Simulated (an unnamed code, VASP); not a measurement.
**Cross-check of TiSi between VASP and the unnamed code**

Aim: how closely do two programs agree when they are given the same cell, functional and k mesh? The cell is generated by rule, not measured, and may not be a known phase. The cell is taken from a series of runs on this material, whose earlier steps may have relaxed, scaled, displaced or heated it; both programs get it as it stands.

Calculated with the unnamed code; plane waves, with VASP 6.6.1 beside it; PBEsol.

The structure was built from a prototype and need not be the compound's stable phase.

**1. The starting structure**

It takes space group Pmma (No. 51, orthorhombic). The conventional cell has a = 4.622 Å, b = 2.658 Å, c = 4.626 Å, α = 90.00°, β = 90.00°, γ = 90.00°. Nearest to Ti lie 8 Si at 2.64 to 2.75 Å and 4 Ti at 2.66 to 2.86 Å. Nearest to Si lie 8 Ti at 2.64 to 2.75 Å and 4 Si at 2.66 to 2.82 Å. Farther neighbours are not listed.

Coordinates:

```xyz
4
Lattice="-2.6580 0.0000 0.0000 0.0000 -3.2712 -3.2712 0.0000 -3.2680 3.2680" Properties=species:S:1:pos:R:3 pbc="T T T"
Ti    0.0000   -0.2205   -0.2205
Ti    0.0000   -3.0490    0.2189
Si   -1.3290   -4.6595   -1.3915
Si   -1.3290   -1.8812   -1.8812
```

**2. VASP: zone-centre phonons, PBEsol**

Second derivatives magnify differences that forces hide, and they need a tight electronic threshold.

Lines of VASP's logs that name or quote its potential files are left out.

File INCAR:

```
SYSTEM = TiSi
PREC = Accurate
ENCUT = 500
EDIFF = 1E-08
NELM = 120
ISMEAR = 1
SIGMA = 0.15
LREAL = .FALSE.
ALGO = Normal
GGA = PS
NBANDS = 22
LASPH = .TRUE.
LORBIT = 11
LWAVE = .FALSE.
LCHARG = .FALSE.
ISIF = 2
IBRION = 8
GGA_COMPAT = .FALSE.
KPAR = 2
```

File POSCAR:

```
TiSi
1.0
   -2.6579933792      0.0000000000      0.0000000000
    0.0000000000     -3.2711502885     -3.2711502885
    0.0000000000     -3.2679601402      3.2679601402
Ti Si
2 2
Direct
    0.0000000000      0.0674124459      0.0000000000
    0.0000000000      0.4325875541      0.5000000000
    0.5000000000      0.9248981943      0.5000000000
    0.5000000000      0.5751018057      0.0000000000
```

File KPOINTS:

```
Automatic mesh
0
Gamma
12 8 8
0 0 0
```

The projector-augmented-wave data sets are Ti_sv and Si (PBE family, release 64).

Started as:

```
$ mpirun -np 2 vasp_std
```

Numbers of over 12 decimals in the logs are rounded to 6 here.

Log:

```text
[banner, memory and clock lines left out]
running    2 mpi-ranks, on    1 nodes
 distrk:  each k-point on    1 cores,    2 groups
 distr:  one band on    1 cores,    1 groups

 POSCAR found type information on POSCAR TiSi
 POSCAR found :  2 types and       4 ions
|                                                                             |
|               ----> ADVICE to this user running VASP <----                  |
|                                                                             |
|     You enforced a specific xc type in the INCAR file but a different       |
|     [... a line on the potential file left out ...]
|     I HOPE YOU KNOW WHAT YOU ARE DOING!                                     |
|                                                                             |

 LDA part: xc-table for (Slater+PW92), standard interpolation
 POSCAR, INCAR and KPOINTS ok, starting setup
 FFT: planning ... GRIDC
 FFT: planning ... GRID_SOFT
 FFT: planning ... GRID
 WAVECAR not read
 entering main loop
       N       E                     dE             d eps       ncg     rms          rms(c)
DAV:   1     0.308772216447E+03    0.30877E+03   -0.14360E+04  7700   0.157E+03
DAV:   2     0.174183098176E+01   -0.30703E+03   -0.29805E+03  7762   0.462E+02
DAV:   3    -0.315656564750E+02   -0.33307E+02   -0.31957E+02 14066   0.123E+02
DAV:   4    -0.334812575131E+02   -0.19156E+01   -0.18953E+01 10144   0.285E+01
DAV:   5    -0.335852857043E+02   -0.10403E+00   -0.10399E+00 11994   0.581E+00    0.170E+01
DAV:   6    -0.307500208646E+02    0.28353E+01   -0.28170E+01 10266   0.436E+01    0.591E+00
DAV:   7    -0.302888527387E+02    0.46117E+00   -0.41395E+00 10196   0.165E+01    0.424E+00
DAV:   8    -0.302595928766E+02    0.29260E-01   -0.31997E-01 10540   0.473E+00    0.707E-01
DAV:   9    -0.302614580066E+02   -0.18651E-02   -0.36445E-02 11060   0.162E+00    0.547E-01
DAV:  10    -0.302630590713E+02   -0.16011E-02   -0.44220E-03  9938   0.615E-01    0.117E-01
DAV:  11    -0.302631177359E+02   -0.58665E-04   -0.55877E-04 11786   0.186E-01    0.695E-02
DAV:  12    -0.302631377994E+02   -0.20063E-04   -0.90638E-05  9452   0.894E-02    0.117E-02
DAV:  13    -0.302631353901E+02    0.24093E-05   -0.85206E-06 11112   0.275E-02    0.746E-03
DAV:  14    -0.302631353560E+02    0.34129E-07   -0.93739E-07 11646   0.687E-03    0.424E-03
DAV:  15    -0.302631355876E+02   -0.23159E-06   -0.30701E-07  9072   0.552E-03    0.442E-04
DAV:  16    -0.302631356193E+02   -0.31720E-07   -0.39763E-08  8940   0.174E-03    0.245E-04
DAV:  17    -0.302631356228E+02   -0.34725E-08   -0.29884E-09  5554   0.545E-04
   1 F= -.30263136E+02 E0= -.30262976E+02  d E =-.480159E-03
 Linear response reoptimize wavefunctions to high precision
DAV:   1    -0.302631356272E+02   -0.44311E-08   -0.75068E-10  5638   0.327E-04
DAV:   2    -0.302631356272E+02   -0.27740E-10   -0.20470E-10  5278   0.150E-04
 Linear response DOF=           4
 Linear response progress:
  Degree of freedom:   1/  4
       N       E                     dE             d eps       ncg     rms          rms(c)
RMM:   1    -0.550516121087E+00   -0.55052E+00    0.29741E+01 11052   0.136E+02
RMM:   2    -0.507439615026E+00    0.43077E-01   -0.36686E-01 19229   0.437E+00    0.239E-01
RMM:   3    -0.505972000225E+00    0.14676E-02   -0.26811E-02 22750   0.114E+00    0.105E-01
RMM:   4    -0.506866828297E+00   -0.89483E-03   -0.11009E-02 24932   0.500E-01    0.243E-02
RMM:   5    -0.507498971686E+00   -0.63214E-03   -0.22429E-03 26312   0.211E-01    0.189E-02
RMM:   6    -0.507763178139E+00   -0.26421E-03   -0.76267E-04 24625   0.996E-02    0.140E-02
RMM:   7    -0.507992802646E+00   -0.22962E-03   -0.19071E-04 26526   0.490E-02    0.985E-03
RMM:   8    -0.508357990451E+00   -0.36519E-03   -0.81006E-05 23770   0.329E-02    0.101E-03
RMM:   9    -0.508382143555E+00   -0.24153E-04   -0.32414E-05 27574   0.174E-02    0.483E-04
RMM:  10    -0.508381296531E+00    0.84702E-06   -0.16177E-05 26723   0.990E-03    0.328E-04
RMM:  11    -0.508384609674E+00   -0.33131E-05   -0.98328E-06 27163   0.610E-03    0.137E-04
RMM:  12    -0.508386140004E+00   -0.15303E-05   -0.77145E-06 26734   0.386E-03    0.898E-05
RMM:  13    -0.508385168047E+00    0.97196E-06   -0.60364E-06 27619   0.261E-03    0.352E-05
RMM:  14    -0.508385457289E+00   -0.28924E-06   -0.50020E-06 27477   0.186E-03    0.366E-05
[...]
RMM:  18    -0.508385137474E+00   -0.13386E-06   -0.20469E-06 26631   0.772E-04    0.196E-05
RMM:  19    -0.508385172719E+00   -0.35246E-07   -0.16723E-06 27866   0.644E-04    0.227E-05
RMM:  20    -0.508385177459E+00   -0.47396E-08   -0.13662E-06 27222   0.555E-04    0.288E-05
RMM:  21    -0.508385260209E+00   -0.82750E-07   -0.12510E-06 23949   0.499E-04    0.219E-05
RMM:  22    -0.508385325794E+00   -0.65585E-07   -0.10187E-06 24878   0.446E-04    0.188E-05
RMM:  23    -0.508385351973E+00   -0.26179E-07   -0.87124E-07 25251   0.402E-04    0.159E-05
RMM:  24    -0.508385358256E+00   -0.62828E-08   -0.86146E-07 27535   0.364E-04    0.176E-05
RMM:  25    -0.508385376213E+00   -0.17957E-07   -0.78494E-07 25533   0.334E-04    0.190E-05
 first order change of Fermi-energy   0.75484E-05
 force on displaced ion       1 direction 1 :  -1.376  -0.006  -0.006
 Linear response progress:
  Degree of freedom:   2/  4
       N       E                     dE             d eps       ncg     rms          rms(c)
RMM:   1    -0.766457412802E+00   -0.76646E+00    0.17420E+01 10487   0.133E+02
RMM:   2    -0.709825336414E+00    0.56632E-01   -0.44624E-01 19357   0.501E+00    0.226E-01
RMM:   3    -0.707242627832E+00    0.25827E-02   -0.29457E-02 22677   0.135E+00    0.112E-01
RMM:   4    -0.708554526737E+00   -0.13119E-02   -0.13427E-02 22908   0.642E-01    0.945E-02
RMM:   5    -0.708825180448E+00   -0.27065E-03   -0.22980E-03 22127   0.294E-01    0.197E-02
RMM:   6    -0.709364825233E+00   -0.53964E-03   -0.12194E-03 27372   0.149E-01    0.141E-02
RMM:   7    -0.709946936103E+00   -0.58211E-03   -0.21964E-04 25254   0.680E-02    0.380E-03
RMM:   8    -0.710098090763E+00   -0.15115E-03   -0.10076E-04 26439   0.407E-02    0.138E-03
RMM:   9    -0.710104203214E+00   -0.61125E-05   -0.39807E-05 26515   0.220E-02    0.135E-03
RMM:  10    -0.710136942840E+00   -0.32740E-04   -0.25131E-05 26551   0.134E-02    0.785E-04
RMM:  11    -0.710160388058E+00   -0.23445E-04   -0.17937E-05 25744   0.858E-03    0.246E-04
RMM:  12    -0.710159263559E+00    0.11245E-05   -0.14728E-05 27496   0.559E-03    0.115E-04
RMM:  13    -0.710161492443E+00   -0.22289E-05   -0.11773E-05 26722   0.378E-03    0.114E-04
RMM:  14    -0.710159939403E+00    0.15530E-05   -0.10368E-05 26118   0.277E-03    0.205E-04
[...]
RMM:  22    -0.710165030252E+00   -0.69614E-07   -0.21611E-06 27214   0.586E-04    0.125E-05
RMM:  23    -0.710164977673E+00    0.52579E-07   -0.17117E-06 24940   0.514E-04    0.223E-05
RMM:  24    -0.710165026858E+00   -0.49185E-07   -0.14214E-06 25731   0.456E-04    0.248E-05
RMM:  25    -0.710165020407E+00    0.64511E-08   -0.10984E-06 25790   0.407E-04    0.296E-05
RMM:  26    -0.710165028735E+00   -0.83283E-08   -0.94554E-07 26769   0.366E-04    0.342E-05
RMM:  27    -0.710165031181E+00   -0.24462E-08   -0.68068E-07 24895   0.332E-04    0.364E-05
RMM:  28    -0.710165043927E+00   -0.12746E-07   -0.61007E-07 25059   0.304E-04    0.388E-05
RMM:  29    -0.710165069203E+00   -0.25276E-07   -0.41324E-07 24009   0.282E-04    0.385E-05
 first order change of Fermi-energy  -0.92616E-01
 force on displaced ion       1 direction 2 :   0.000  -7.039  -0.300
 Linear response progress:
  Degree of freedom:   3/  4
       N       E                     dE             d eps       ncg     rms          rms(c)
RMM:   1    -0.101141768399E-01   -0.10114E-01   -0.75588E-03 21524   0.648E-01
RMM:   2    -0.994793631144E-02    0.16624E-03   -0.75949E-04 22106   0.136E-01    0.493E-02
RMM:   3    -0.100348510534E-01   -0.86915E-04   -0.23057E-04 24335   0.634E-02    0.292E-02
RMM:   4    -0.101963221910E-01   -0.16147E-03   -0.88537E-05 23851   0.437E-02    0.491E-03
RMM:   5    -0.101853742325E-01    0.10948E-04   -0.25669E-05 24539   0.194E-02    0.429E-03
RMM:   6    -0.101779404571E-01    0.74338E-05   -0.76801E-06 23969   0.111E-02    0.176E-03
RMM:   7    -0.101840113149E-01   -0.60709E-05   -0.27097E-06 25893   0.579E-03    0.404E-04
RMM:   8    -0.101827921737E-01    0.12191E-05   -0.92622E-07 26200   0.286E-03    0.188E-04
RMM:   9    -0.101828394612E-01   -0.47287E-07   -0.40861E-07 26848   0.161E-03    0.113E-04
RMM:  10    -0.101829202377E-01   -0.80776E-07   -0.30709E-07 26429   0.967E-04    0.411E-05
RMM:  11    -0.101829618889E-01   -0.41651E-07   -0.20700E-07 26342   0.570E-04    0.231E-05
RMM:  12    -0.101830440684E-01   -0.82179E-07   -0.23454E-07 26295   0.366E-04    0.939E-06
RMM:  13    -0.101829955773E-01    0.48491E-07   -0.13678E-07 26463   0.234E-04    0.836E-06
RMM:  14    -0.101830069300E-01   -0.11353E-07   -0.12572E-07 26904   0.157E-04    0.389E-06
RMM:  15    -0.101830073236E-01   -0.39355E-09   -0.61099E-08 27082   0.111E-04    0.387E-06
 first order change of Fermi-energy  -0.17895E-03
 force on displaced ion       3 direction 1 :  -3.984  -0.002  -0.002
 Linear response progress:
  Degree of freedom:   4/  4
       N       E                     dE             d eps       ncg     rms          rms(c)
RMM:   1    -0.298885545378E-01   -0.29889E-01   -0.22330E-03 20108   0.150E+00
RMM:   2    -0.251022501677E-01    0.47863E-02   -0.51831E-03 21888   0.384E-01    0.846E-02
RMM:   3    -0.252091795903E-01   -0.10693E-03   -0.14951E-03 22012   0.195E-01    0.504E-02
RMM:   4    -0.253690084554E-01   -0.15983E-03   -0.66462E-04 21271   0.153E-01    0.546E-02
RMM:   5    -0.253888703251E-01   -0.19862E-04   -0.24730E-04 21432   0.925E-02    0.136E-02
RMM:   6    -0.254165330875E-01   -0.27663E-04   -0.11954E-04 25881   0.483E-02    0.731E-03
RMM:   7    -0.254343910240E-01   -0.17858E-04   -0.30865E-05 26022   0.251E-02    0.301E-03
RMM:   8    -0.254367914804E-01   -0.24005E-05   -0.10824E-05 25889   0.135E-02    0.923E-04
RMM:   9    -0.254362674593E-01    0.52402E-06   -0.47225E-06 27022   0.809E-03    0.478E-04
RMM:  10    -0.254367599336E-01   -0.49247E-06   -0.22760E-06 27310   0.466E-03    0.310E-04
RMM:  11    -0.254363584489E-01    0.40148E-06   -0.14787E-06 26682   0.311E-03    0.845E-05
RMM:  12    -0.254364275135E-01   -0.69065E-07   -0.15551E-06 27729   0.198E-03    0.776E-05
RMM:  13    -0.254364710685E-01   -0.43555E-07   -0.55056E-07 26896   0.135E-03    0.270E-05
RMM:  14    -0.254364104517E-01    0.60617E-07   -0.59376E-07 27666   0.914E-04    0.186E-05
RMM:  15    -0.254364135358E-01   -0.30842E-08   -0.41211E-07 27603   0.631E-04    0.202E-05
RMM:  16    -0.254364309637E-01   -0.17428E-07   -0.27617E-07 25934   0.461E-04    0.141E-05
RMM:  17    -0.254364020838E-01    0.28880E-07   -0.19604E-07 26565   0.333E-04    0.140E-05
RMM:  18    -0.254364072410E-01   -0.51572E-08   -0.15809E-07 27467   0.247E-04    0.639E-06
RMM:  19    -0.254364106342E-01   -0.33932E-08   -0.63884E-08 26659   0.184E-04    0.290E-06
 first order change of Fermi-energy   0.76615E-01
 force on displaced ion       3 direction 2 :   0.000  -7.006  -1.996
 Linear response finished
```

Hardware: 2 MPI ranks of Intel Xeon Platinum 8375C at 2.90GHz (Ice Lake), shared host.

[end of part 1 of 2]

[Lines on the potential files, build, host, timing and source positions are cut from VASP's logs without a mark.]

[Logs are printed without paths, hosts, clocks, repeated set-up lines and the standing remarks that a program may print on its own settings, such as how far it seeks lower states.]

[Hosts, paths, dates, database ids (printed as entryN), source tags and the programs' standing remarks are cut or masked in the printed files.]

[VASP runs that did not converge can be left out without a line of their own.]
